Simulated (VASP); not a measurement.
Level of theory: revPBE GGA, VASP's PBE PAW potentials (set 64) (plane waves; VASP).

A VASP calculation is set up with these files.

**KPOINTS**
```
Automatic mesh
0
Gamma
6 6 1
0 0 0
```

File POSCAR:
```
CdI2
1
    4.2355200000     0.0000000000     0.0000000000
   -2.1177600000     3.6680680000     0.0000000000
    0.0000000000     0.0000000000    21.5759490000
Cd I
3 6
Direct
  0.6666670000   0.3333330000   0.3331200000
  0.3333330000   0.6666670000   0.6668800000
  0.0000000000   0.0000000000   0.0000000000
  0.3333330000   0.6666670000   0.0788700000
  0.6666670000   0.3333330000   0.9211300000
  0.3333330000   0.6666670000   0.4117000000
  0.6666670000   0.3333330000   0.5883000000
  0.0000000000   0.0000000000   0.2544000000
  0.0000000000   0.0000000000   0.7456000000
```

INCAR:
```
! general
SYSTEM  = CdI2
PREC    = Accurate
ENCUT   = 300
LREAL   = F
LASPH   = T
ISYM    = 0

! electronic loop
EDIFF   = 1E-6
NELM    = 100
ALGO    = Normal
LMAXMIX = 4

! smearing
ISMEAR  = 0
SIGMA   = 0.01

! functional
GGA     = RE

! ions
ISIF    = 2

! output
LWAVE   = F
LCHARG  = F
```

POTCAR, in this order: Cd I (PBE.64 set). Program: vasp_std.

Question: What will the output report for the number of irreducible k-points (NKPTS), largest plane-wave count, FFT grid (NGX, NGY, NGZ)?

Answer: 
```json
{
  "number of irreducible k-points (NKPTS)": "20",
  "largest_plane_wave_count": "4008",
  "FFT grid (NGX, NGY, NGZ)": "24 × 24 × 126"
}
```

The structure comes from a computed database's CdI2 entry; how it stands against other phases isn't given here. The cell was not relaxed at this level. The run is one of a series of settings (ISYM = 0 against the base run), some of them coarse on purpose.
